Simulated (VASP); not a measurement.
# Os5Pt3 (I4/mmm) in VASP: notebook

The runs below take Os5Pt3 through single point, relaxation of volume and atoms at fixed shape, with PBEsol.

Program: VASP 6.6.1. These are calculated values, not measurements. Logs are shortened: lines on timing, memory, paths and dates and some standing lists are left out, and cuts for length are marked.

### 1 The cell of the first run

Symmetry: I4/mmm, No. 139, tetragonal system. Conventional cell: a = 5.445 Å, b = 5.445 Å, c = 7.700 Å, α = 90.00°, β = 90.00°, γ = 90.00°. Within 3.6 Å of Os (site symmetry 2/m) lie 6 Os at 2.72 Å and 6 Pt at 2.72 Å. Within 3.6 Å of Os (site symmetry 4/mmm) lie 8 Os at 2.72 Å and 4 Pt at 2.72 Å. Pt (site symmetry 4/mmm) has 8 Os at 2.72 Å and 4 Pt at 2.72 Å within 3.6 Å. Within 3.6 Å of Pt (site symmetry mmm) lie 10 Os at 2.72 Å and 2 Pt at 2.72 Å.

### 2 Single point, PBEsol

INCAR

```
PREC     = Accurate       # precision mode
ENCUT    = 600            # plane-wave cutoff, eV
EDIFF    = 1E-6           # SCF threshold, eV
ISMEAR   = -1             # smearing method
SIGMA    = 0.1            # smearing width, eV
LREAL    = False          # projectors in reciprocal space
LASPH    = True           # aspherical terms in the spheres
NELM     = 120            # most SCF steps
ALGO     = Normal         # electronic algorithm
ISIF     = 2              # what is computed and relaxed
LWAVE    = False          # write WAVECAR
LCHARG   = False          # write CHGCAR
GGA      = PS             # functional
NBANDS   = 45             # bands
GGA_COMPAT= False
```

KPOINTS

```
regular mesh
0
Gamma
  5 5 5
```

POSCAR

```
Os5Pt3
1.0
    0.0000000000      3.8500770643      3.8500770643
    3.8500770643      0.0000000000      3.8500770643
    3.8500770643      3.8500770643      0.0000000000
Os Pt
5 3
Direct
    0.0000000000      0.0000000000      0.0000000000
    0.0000000000      0.0000000000      0.5000000000
    0.5000000000      0.0000000000      0.5000000000
    0.5000000000      0.5000000000      0.0000000000
    0.5000000000      0.5000000000      0.5000000000
    0.0000000000      0.5000000000      0.0000000000
    0.0000000000      0.5000000000      0.5000000000
    0.5000000000      0.0000000000      0.0000000000
```

Potentials or basis: VASP PAW PBE potentials, release 64 (Os, Pt).

Command:

```bash
cat potpaw_PBE.64/Os/POTCAR potpaw_PBE.64/Pt/POTCAR > POTCAR
mpirun -np 1 vasp_std > vasp.out
```

OUTCAR:

```text
PREC = Accurate
   ENCUT = 600
   EDIFF = 1E-6
   ISMEAR = -1
   LREAL = False
   LASPH = True
   NELM = 120
   ISIF = 2
   GGA = PS

 ion  position               nearest neighbor table
   1  0.000  0.000  0.000-   2 2.72   6 2.72   8 2.72   2 2.72   3 2.72   7 2.72   4 2.72   6 2.72
                             7 2.72   3 2.72   4 2.72   8 2.72
   2  0.000  0.000  0.500-   1 2.72   3 2.72   7 2.72   1 2.72   6 2.72   8 2.72   5 2.72   6 2.72
                             7 2.72   3 2.72   5 2.72   8 2.72
   3  0.500  0.000  0.500-   2 2.72   5 2.72   8 2.72   1 2.72   4 2.72   8 2.72   4 2.72   5 2.72
                             7 2.72   1 2.72   2 2.72   7 2.72
   4  0.500  0.500  0.000-   5 2.72   6 2.72   8 2.72   3 2.72   5 2.72   7 2.72   1 2.72   3 2.72
                             8 2.72   1 2.72   6 2.72   7 2.72
   5  0.500  0.500  0.500-   3 2.72   4 2.72   7 2.72   4 2.72   6 2.72   8 2.72   2 2.72   3 2.72
                             8 2.72   2 2.72   6 2.72   7 2.72
   6  0.000  0.500  0.000-   1 2.72   4 2.72   7 2.72   2 2.72   5 2.72   7 2.72   1 2.72   2 2.72
                             8 2.72   4 2.72   5 2.72   8 2.72
   7  0.000  0.500  0.500-   2 2.72   5 2.72   6 2.72   1 2.72   4 2.72   6 2.72   1 2.72   2 2.72
                             3 2.72   3 2.72   4 2.72   5 2.72
   8  0.500  0.000  0.000-   1 2.72   3 2.72   4 2.72   2 2.72   3 2.72   5 2.72   4 2.72   5 2.72
                             6 2.72   1 2.72   2 2.72   6 2.72

  LATTYP: Found a face centered cubic cell.
 ALAT       =     7.7001541286

  Lattice vectors:

 A1 = (   0.0000000000,   3.8500770643,   3.8500770643)
 A2 = (   3.8500770643,   0.0000000000,   3.8500770643)
 A3 = (   3.8500770643,   3.8500770643,   0.0000000000)

Analysis of symmetry for initial positions (statically):
=====================================================================
 Subroutine PRICEL returns:
 Original cell was already a primitive cell.

 Routine SETGRP: Setting up the symmetry group for a
 face centered cubic supercell.

 Subroutine GETGRP returns: Found 16 space group operations
 (whereof  4 operations were pure point group operations)
 out of a pool of 48 trial point group operations.

The static configuration has the point symmetry C_2h.
 The point group associated with its full space group is D_4h.

Analysis of symmetry for dynamics (positions and initial velocities):
=====================================================================
 Subroutine PRICEL returns:
 Original cell was already a primitive cell.

 Routine SETGRP: Setting up the symmetry group for a
 face centered cubic supercell.

 Subroutine GETGRP returns: Found 16 space group operations
 (whereof  4 operations were pure point group operations)
 out of a pool of 48 trial point group operations.

The dynamic configuration has the point symmetry C_2h.
 The point group associated with its full space group is D_4h.

 Subroutine INISYM returns: Found 16 space group operations
 (whereof  4 operations are pure point group operations),
 and found     1 'primitive' translations

----------------------------------------------------------------------------------------

                                     Primitive cell

  volume of cell :     114.1401

  direct lattice vectors                    reciprocal lattice vectors
     0.000000000  3.850077064  3.850077064    -0.129867530  0.129867530  0.129867530
     3.850077064  0.000000000  3.850077064     0.129867530 -0.129867530  0.129867530
     3.850077064  3.850077064  0.000000000     0.129867530  0.129867530 -0.129867530

  length of vectors
     5.444831201  5.444831201  5.444831201     0.224937161  0.224937161  0.224937161

  position of ions in fractional coordinates (direct lattice)
     0.000000000  0.000000000  0.000000000
     0.000000000  0.000000000  0.500000000
     0.500000000  0.000000000  0.500000000
     0.500000000  0.500000000  0.000000000
     0.500000000  0.500000000  0.500000000
     0.000000000  0.500000000  0.000000000
     0.000000000  0.500000000  0.500000000
     0.500000000  0.000000000  0.000000000

  ion indices of the primitive-cell ions
   primitive index   ion index
                 1           1
                 2           2
                 3           3
                 4           4
                 5           5
                 6           6
                 7           7
                 8           8

----------------------------------------------------------------------------------------

 KPOINTS: regular mesh

Automatic generation of k-mesh.
 Grid dimensions read from file:
 generate k-points for:    5    5    5

 Generating k-lattice:

  Cartesian coordinates                     Fractional coordinates (reciprocal lattice)
    -0.025973506  0.025973506  0.025973506     0.200000000  0.000000000  0.000000000
     0.025973506 -0.025973506  0.025973506     0.000000000  0.200000000  0.000000000
     0.025973506  0.025973506 -0.025973506     0.000000000  0.000000000  0.200000000

  Length of vectors
     0.044987432  0.044987432  0.044987432

  Shift w.r.t. Gamma in fractional coordinates (k-lattice)
     0.000000000  0.000000000  0.000000000

 Subroutine IBZKPT returns following result:
 ===========================================

 Found     18 irreducible k-points:

 Following reciprocal coordinates:
            Coordinates               Weight
  0.000000  0.000000  0.000000      1.000000
  0.200000  0.000000  0.000000      8.000000
  0.400000  0.000000  0.000000      8.000000
  0.200000  0.200000  0.000000      2.000000
  0.000000  0.200000  0.200000      4.000000
  0.400000  0.200000  0.000000      8.000000
[... 10 lines left out ...]
  0.200000 -0.400000  0.400000      8.000000
  0.400000  0.200000 -0.400000      8.000000
   k-points           NKPTS =     18   k-points in BZ     NKDIM =     18   number of bands    NBANDS=     45
   number of dos      NEDOS =    301   number of ions     NIONS =      8
   total plane-waves  NPLWV = 110592
   dimension x,y,z NGX =    48 NGY =   48 NGZ =   48
   dimension x,y,z NGXF=    96 NGYF=   96 NGZF=   96
   ions per type =               5   3
   NGX,Y,Z   is equivalent  to a cutoff of  14.66, 14.66, 14.66 a.u.
   NGXF,Y,Z  is equivalent  to a cutoff of  29.31, 29.31, 29.31 a.u.
 SYSTEM =  unknown system
   PREC   = accura    normal or accurate (medium, high low for compatibility)
   ISTART =      0    job   : 0-new  1-cont  2-samecut
   ICHARG =      2    charge: 1-file 2-atom 10-const
   ISPIN  =      1    spin polarized calculation?
   LNONCOLLINEAR =      F non collinear calculations
   LSORBIT =      F    spin-orbit coupling
   LASPH  =      T    aspherical Exc in radial PAW
   ENCUT  =  600.0 eV  44.10 Ry    6.64 a.u.  10.87 10.87 10.87*2*pi/ulx,y,z
   NELM   =    120;   NELMIN=  2; NELMDL= -5     # of ELM steps
   EDIFF  = 0.1E-05   stopping-criterion for ELM
   LREAL  =      F    real-space projection
   EDIFFG = 0.1E-04   stopping-criterion for IOM
   NSW    =      0    number of steps for IOM
   IBRION =     -1    ionic relax: 0-MD 1-quasi-New 2-CG
   NFREE  =      0    steps in history (QN), initial steepest desc. (CG)
   ISIF   =      2    stress and relaxation
   ISYM   =      2    0-nonsym 1-usesym 2-fastsym
   POTIM  = 0.5000    time-step for ionic-motion
   TEBEG  =    0.0;   TEEND  =   0.0 temperature during run
   PSTRESS=    0.0 pullay stress
   NELECT =      70.0000    total number of electrons
   NUPDOWN=      -1.0000    fix difference up-down
   EMIN   =  10.00;   EMAX   =-10.00  energy-range for DOS
   EFERMI =   0.00;   METHOD = LEGACY
   ISMEAR =    -1;   SIGMA  =   0.10  broadening in eV -4-tet -1-fermi 0-gaus
   EFERMI_NEDOS =   21; number of points for ismear=-14 and -15
   IALGO  =     38    algorithm
   IMIX   =      4    mixing-type and parameters
     AMIX     =   0.40;   BMIX     =  1.00
     AMIX_MAG =   1.60;   BMIX_MAG =  1.00
  volume/ion in A,a.u.               =      14.27        96.28
  Fermi-wavevector in a.u.,A,eV,Ry     =   1.390896  2.628413 26.321730  1.934593
  Thomas-Fermi vector in A             =   2.514787
   LORBIT       =      0    0 simple, 1 ext, 2 COOP (PROOUT), +10 PAW based schemes
   GGA     = PS    functional components
   LHFCALC =     F    Hartree Fock is set to
   AEXX    =    0.0000 exact exchange contribution
   IVDW    =     0    specifies the selected vdW correction
   LEPSILON=     F    determine dielectric tensor
   LRPA    =     F    only Hartree local field effects (RPA)
 non-spin polarized calculation
  energy-cutoff  :      600.00
  volume of cell :      114.14
 maximum number of plane-waves:      3841
 NGX is ok and might be reduce to    48
   NGX = 21   NGY = 21   NGZ = 21

 number of electron      69.9999999 magnetization

 Free energy of the ion-electron system (eV)
  ---------------------------------------------------
  ext. energy  EPLUGINS =         0.00000000
  ---------------------------------------------------
  free energy    TOTEN  =       -80.54019410 eV

  energy without entropy =      -80.28525062  energy(sigma->0) =      -80.41272236

 E-fermi :  10.4491     XC(G=0): -14.0153

 val. band max:       10.4450159356   @ k =  -0.4000   0.4000   0.0000
 cond. band min:      10.4509610149   @ k =   0.0000  -0.2000   0.2000
 fundamental gap:      0.0059450793
 Fermi energy:        10.4491080312

 k-point     1 :       0.0000    0.0000    0.0000
  band No.  band energies     occupation
      1      -0.6798      2.00000
      2       2.2848      2.00000
      3       2.3186      2.00000
      4       2.3493      2.00000
      5       2.3493      2.00000
      6       2.4024      2.00000
[... 37 lines left out ...]
     44      12.1448      0.00000
     45      12.7164      0.00000

 k-point     2 :       0.2000    0.0000    0.0000
  band No.  band energies     occupation
      1      -0.2424      2.00000
      2       2.3243      2.00000
      3       2.6531      2.00000
      4       2.6763      2.00000
      5       2.6801      2.00000
      6       2.7027      2.00000
[... 37 lines left out ...]
     44      12.9879      0.00000
     45      13.2087      0.00000

 k-point     3 :       0.4000    0.0000    0.0000
  band No.  band energies     occupation
      1       0.8916      2.00000
      2       2.0112      2.00000
      3       3.1783      2.00000
      4       3.2949      2.00000
      5       3.3919      2.00000
      6       3.4159      2.00000
[... 37 lines left out ...]
     44      14.0506      0.00000
     45      14.3606      0.00000

 k-point     4 :       0.2000    0.2000    0.0000
  band No.  band energies     occupation
      1      -0.0944      2.00000
      2       2.6513      2.00000
      3       2.6698      2.00000
      4       2.7355      2.00000
      5       2.7355      2.00000
      6       2.7652      2.00000
[... 613 lines left out ...]
     44      12.2122      0.00000
     45      15.2699      0.00000

 k-point    17 :       0.2000   -0.4000    0.4000
  band No.  band energies     occupation
      1       1.8764      2.00000
      2       2.9856      2.00000
      3       3.0727      2.00000
      4       3.2751      2.00000
      5       4.0202      2.00000
      6       4.2140      2.00000
[... 37 lines left out ...]
     44      12.2245      0.00000
     45      15.1764      0.00000

 k-point    18 :       0.4000    0.2000   -0.4000
  band No.  band energies     occupation
      1       1.8752      2.00000
      2       2.9043      2.00000
      3       3.1715      2.00000
      4       3.2799      2.00000
      5       3.9959      2.00000
      6       4.0775      2.00000
[... 37 lines left out ...]
     44      12.2193      0.00000
     45      15.2031      0.00000

------------------------ aborting loop because EDIFF is reached ----------------------------------------

  FORCE on cell =-STRESS in cart. coord.  units (eV):
  Direction    XX          YY          ZZ          XY          YZ          ZX
  --------------------------------------------------------------------------------------
  -------------------------------------------------------------------------------------
  Total       -0.1984203     -0.1984203      0.7293785      0.0000000      0.0000000     -0.0000000
  in kB       -2.7852132     -2.7852132     10.2382400      0.0000000      0.0000000     -0.0000000
  external PRESSURE =       1.5559379 kB  Pullay stress =       0.0000000 kB

 VOLUME and BASIS-vectors are now :
 -----------------------------------------------------------------------------
  energy-cutoff  :      600.00
  volume of cell :      114.14
      direct lattice vectors                 reciprocal lattice vectors
     0.000000000  3.850077064  3.850077064    -0.129867530  0.129867530  0.129867530
     3.850077064  0.000000000  3.850077064     0.129867530 -0.129867530  0.129867530
     3.850077064  3.850077064  0.000000000     0.129867530  0.129867530 -0.129867530

 POSITION                                       TOTAL-FORCE (eV/Angst)
 -----------------------------------------------------------------------------------
      0.00000      0.00000      0.00000         0.000000     -0.000000      0.000000
      1.92504      1.92504      0.00000        -0.000000     -0.000000     -0.000000
      1.92504      3.85008      1.92504         0.000000      0.000000      0.000000
      1.92504      1.92504      3.85008        -0.000000     -0.000000      0.000000
      3.85008      3.85008      3.85008        -0.000000      0.000000      0.000000
      1.92504      0.00000      1.92504        -0.000000      0.000000      0.000000
      3.85008      1.92504      1.92504         0.000000      0.000000      0.000000
      0.00000      1.92504      1.92504        -0.000000      0.000000      0.000000
 -----------------------------------------------------------------------------------
    total drift:                                0.000000      0.000000      0.000000

  FREE ENERGIE OF THE ION-ELECTRON SYSTEM (eV)
  ---------------------------------------------------
  free  energy   TOTEN  =       -80.5401941044 eV

  energy  without entropy=      -80.2852506203  energy(sigma->0) =      -80.41272236
```

Wall time 2 min (1 thread of AMD EPYC 9R45 (Zen 5), shared host); peak memory 0.34 GiB.

Results:

```yaml
Free_energy: -80.5402 eV
Pressure: 0.2 GPa
Band_gap_on_the_k_mesh: zero (bands 35 and 36 overlap by 2.25 eV)
```

Levels at points of the mesh, in eV from the Fermi level:
```csv
k point,band 31,band 32,band 33,band 34,band 35,band 36,band 37,band 38
"(0.00, 0.00, 0.00)",0.85,0.85,1.23,1.30,1.37,1.39,1.43,1.47
```

Caveat: the PAW data sets were made with another functional, which shifts forces and pressure a little; spin-orbit coupling is left out, which moves the levels of the heavy elements.

### 3 Relaxation of volume and atoms at fixed shape, PBEsol

This run uses another cell than the first one, of 14.35 Å³/atom.

INCAR

```
SYSTEM = Os5Pt3
PREC = Accurate
ENCUT = 600
EDIFF = 1E-7
ISMEAR = -1
SIGMA = 0.1
LREAL = .FALSE.
LASPH = .TRUE.
NELM = 120
ALGO = Normal
ISIF = 8
LWAVE = .FALSE.
LCHARG = .FALSE.
GGA = PS
IBRION = 2
NSW = 80
EDIFFG = -0.01
GGA_COMPAT = .FALSE.
NELMIN = 4
```

KPOINTS

```
regular mesh
0
G
  5 5 5
  0 0 0
```

Changes to POSCAR since step 2:

```diff
@@ -2,5 +2,5 @@
 1.0
-    0.0000000000      3.8500770643      3.8500770643
-    3.8500770643      0.0000000000      3.8500770643
-    3.8500770643      3.8500770643      0.0000000000
+    0.0000000000      3.8575000000      3.8575000000
+    3.8575000000      0.0000000000      3.8575000000
+    3.8575000000      3.8575000000      0.0000000000
 Os Pt
```

Potentials or basis: VASP PAW PBE potentials, release 64 (Os, Pt).

Command:

```bash
cat potpaw_PBE.64/Os/POTCAR potpaw_PBE.64/Pt/POTCAR > POTCAR
mpirun -np 1 vasp_std > vasp.out
```

Run time: 5.1 min. Hardware: 1 thread of AMD EPYC 9R45 (Zen 5), shared host; peak memory 0.35 GiB.

It converged, with:

| Item | Value |
| --- | --- |
| Free energy | -80.5404 eV |
| Relaxed volume | 14.27 Å³/atom |
| Relaxed cell | a = 5.446 Å, b = 5.446 Å, c = 5.446 Å, α = 60.00°, β = 60.00°, γ = 60.00° |
| Space group after relaxing (to 0.1 Å) | I4/mmm (No. 139) |
| Energy gained by relaxing | 0.5 meV/atom |
| Ionic steps | 3 |
| Pressure after relaxing | 0.0 GPa |
| Band gap on the k mesh | zero (bands 35 and 36 overlap by 2.25 eV) |

Stress tensor (GPa, compression positive):
```
-0.44  0.00  0.00
 0.00 -0.44  0.00
 0.00  0.00  0.86
```

Step by step:
```tsv
step	energy change (eV)	largest force (eV/Å)	pressure (GPa)	volume (Å³)
1	0.0000	0.0000	-2.02	114.80
2	0.0568	0.0000	8.42	111.82
3	-0.0039	0.0000	-0.01	114.19
```

Final structure:
```yaml
crystal:
  lattice:
    - [0.00000, 3.85063, 3.85063]
    - [3.85063, 0.00000, 3.85063]
    - [3.85063, 3.85063, 0.00000]
  atoms:
    - { symbol: Os, position: [0.00000, 0.00000, 0.00000] }
    - { symbol: Os, position: [0.00000, 0.00000, 0.50000] }
    - { symbol: Os, position: [0.50000, 0.00000, 0.50000] }
    - { symbol: Os, position: [0.50000, 0.50000, 0.00000] }
    - { symbol: Os, position: [0.50000, 0.50000, 0.50000] }
    - { symbol: Pt, position: [0.00000, 0.50000, 0.00000] }
    - { symbol: Pt, position: [0.00000, 0.50000, 0.50000] }
    - { symbol: Pt, position: [0.50000, 0.00000, 0.00000] }
```

Levels at points of the mesh, in eV from the Fermi level:
| k point | band 30 | band 31 | band 32 | band 33 | band 34 | band 35 | band 36 | band 37 | band 38 | band 39 |
| --- | --- | --- | --- | --- | --- | --- | --- | --- | --- | --- |
| (0.00, 0.00, 0.00) | -0.05 | 0.85 | 0.85 | 1.23 | 1.30 | 1.37 | 1.39 | 1.43 | 1.46 | 1.46 |

Caveat: the PAW data sets were made with another functional, which shifts forces and pressure a little; spin-orbit coupling is left out, which moves the levels of the heavy elements.
